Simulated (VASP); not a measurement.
These are LDA (Ceperley-Alder, Perdew-Zunger), VASP's LDA PAW potentials (set 64) (plane waves; VASP) values and carry that method's errors.

VASP ran on this input.

### POSCAR
```
Si3N4
1
    7.9204640000     0.0000000000     0.0000000000
   -3.9602320000     6.8593230000     0.0000000000
    0.0000000000     0.0000000000     5.7407790000
Si N
12 16
Direct
  0.0818400000   0.5695900000   0.1964000000
  0.4304100000   0.5122500000   0.1964000000
  0.4877500000   0.9181600000   0.1964000000
  0.5695900000   0.0818400000   0.6964000000
  0.5122500000   0.4304100000   0.6964000000
  0.9181600000   0.4877500000   0.6964000000
  0.9137700000   0.1671900000   0.9884800000
  0.8328100000   0.7465800000   0.9884800000
  0.2534200000   0.0862300000   0.9884800000
  0.1671900000   0.9137700000   0.4884800000
  0.7465800000   0.8328100000   0.4884800000
  0.0862300000   0.2534200000   0.4884800000
  0.3444500000   0.3900000000   0.4690700000
  0.6100000000   0.9544500000   0.4690700000
  0.0455500000   0.6555500000   0.4690700000
  0.3900000000   0.3444500000   0.9690700000
  0.9544500000   0.6100000000   0.9690700000
  0.6555500000   0.0455500000   0.9690700000
  0.0000000000   0.0000000000   0.9890100000
  0.0000000000   0.0000000000   0.4890100000
  0.9963800000   0.3147300000   0.7348500000
  0.6852700000   0.6816500000   0.7348500000
  0.3183500000   0.0036200000   0.7348500000
  0.3147300000   0.9963800000   0.2348500000
  0.6816500000   0.6852700000   0.2348500000
  0.0036200000   0.3183500000   0.2348500000
  0.6666670000   0.3333330000   0.6407500000
  0.3333330000   0.6666670000   0.1407500000
```

INCAR:
```
SYSTEM = Si3N4
PREC = Accurate
ENCUT = 320
EDIFF = 1E-6
NELM = 100
ALGO = Normal
LREAL = Auto
LASPH = .TRUE.
ISMEAR = 0
SIGMA = 0.5
LWAVE = .FALSE.
LCHARG = .FALSE.
ISIF = 2
```

**KPOINTS**
```
Automatic mesh
0
Gamma
2 2 2
0 0 0
```

POTCAR, in this order: Si N (LDA.64 set). Program: vasp_std.

At this cut-off the stress carries a Pulay error, which pulls relaxed volumes low. Gaps are read on the run's mesh, which can miss a band edge.

Task: What does the run give for the energy per atom (σ→0), pressure, largest force, band gap (on the k-mesh)?

Result: 
```json
{
 "energy per atom (σ→0)": "-8.974 eV/atom",
 "band gap (on the k-mesh)": "4.25 eV",
 "pressure": "-34.40 GPa",
 "largest_force": "0.501 eV/Å"
}
```

File OSZICAR:
```
...
DAV:   8    -0.251300328141E+03    0.32668E+00   -0.28943E-01   736   0.204E+00    0.274E+00
DAV:   9    -0.251258153334E+03    0.42175E-01   -0.45704E-02   752   0.805E-01    0.447E-01
DAV:  10    -0.251259030430E+03   -0.87710E-03   -0.78354E-03   752   0.293E-01    0.223E-01
DAV:  11    -0.251258843444E+03    0.18699E-03   -0.17529E-03   752   0.162E-01    0.794E-02
DAV:  12    -0.251258879414E+03   -0.35970E-04   -0.22981E-04   728   0.519E-02    0.232E-02
DAV:  13    -0.251258875806E+03    0.36078E-05   -0.31818E-05   744   0.207E-02    0.889E-03
DAV:  14    -0.251258876303E+03   -0.49746E-06   -0.61163E-06   680   0.891E-03
   1 F= -.25125888E+03 E0= -.25125888E+03  d E =-.221471E-08
```

The structure is α-Si3N4 (P31c) from a computed database, with its cell stretched on purpose and not relaxed at this level. The large negative pressure comes from this stretch together with the Pulay error. The k-mesh is coarse (spacing up to 0.55 per Å, 2π included), so the numbers may not be converged in it. The run is one of a series of settings (ENCUT = 320, SIGMA = 0.5, KPOINTS 2×2×2 Γ-centred mesh against the base run), some of them coarse on purpose.
